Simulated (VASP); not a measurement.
Level of theory: PBEsol GGA, VASP's PBE PAW potentials (set 64) (plane waves; VASP 6.6.1). For the first row: Settings: 520 eV cut-off, 7×7×7 Γ-centred mesh, Gaussian smearing of 0.050 eV, potentials Sn_d Te.

```json
[
 {"system": "SnTe (rock salt)", "energy (eV/atom)": "-4.1725"},
 {"system": "Sn (beta)", "energy (eV/atom)": "-4.2619"},
 {"system": "Te (trig)", "energy (eV/atom)": "-3.5270"}
]
```

The references are the elements' solids at the same level; no temperature or zero-point terms are added.  Spin-orbit coupling is left out.

What is the formation energy per atom of SnTe?

The references average (1×(-4.2619) + 1×(-3.5270))/2 = -3.8944 eV, so the formation energy is -4.1725 − (-3.8944) = -0.278 eV/atom.
